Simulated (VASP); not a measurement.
## Al2HCl: single point with PBE

Al2HCl:

```
Al H Cl
1.0
     4.16144    0.00000    0.00000
     0.00000    1.85191    5.00511
     0.00000   -1.85191    5.00511
Al H Cl
2 1 1
Cartesian
  0.0000 0.0000 1.4041
  2.0807 0.0000 8.5975
  2.0807 0.0000 5.7931
  0.0000 0.0000 4.2257
```

The cell was built by a generator and needn't be a form met in nature.

| Quantity | Value |
| --- | --- |
| Program | VASP 6.6.1 |
| Task | single point |
| Functional | PBE |
| Potentials or basis | VASP PAW PBE potentials, release 64 (Al, H, Cl) |
| Cutoff | 520 eV |
| k mesh | 7 × 8 × 8 |
| Occupations | fermi-dirac, width 0.05 eV |
| Spin | no spin polarisation |
| Further INCAR settings | ALGO = Normal; EDIFF = 1e-07; NBANDS = 15 |

```json
{
 "Pressure": "-0.3 GPa",
 "Largest force": "0.529 eV/Å",
 "Band gap on the k mesh": "none (metal or under the smearing width)"
}
```

Forces in eV/Å, atoms in the order of the input:
```
Al   0.000  0.000 -0.212
Al   0.000  0.000  0.002
H    0.000  0.000  0.529
Cl   0.000  0.000 -0.319
```

Stress tensor (GPa, compression positive):
```
 1.36  0.00  0.00
 0.00 -3.52  0.00
 0.00  0.00  1.39
```

Levels at points of the mesh, in eV from the Fermi level:
| k point | band 5 | band 6 | band 7 | band 8 | band 9 | band 10 |
| --- | --- | --- | --- | --- | --- | --- |
| (0.00, 0.00, 0.00) | -4.67 | -2.04 | 0.22 | 1.15 | 2.55 | 3.23 |
| (0.00, 0.50, 0.00) | -3.75 | -1.75 | -0.80 | 0.93 | 1.94 | 2.48 |
| (0.00, 0.50, 0.50) | -4.00 | -2.56 | 0.33 | 1.72 | 2.49 | 3.28 |

Run time: 68 s on 1 thread of Intel(R) Xeon(R) Platinum 8375C CPU @ 2.90GHz (Ice Lake), with other jobs on the host, peak memory 0.26 GiB.
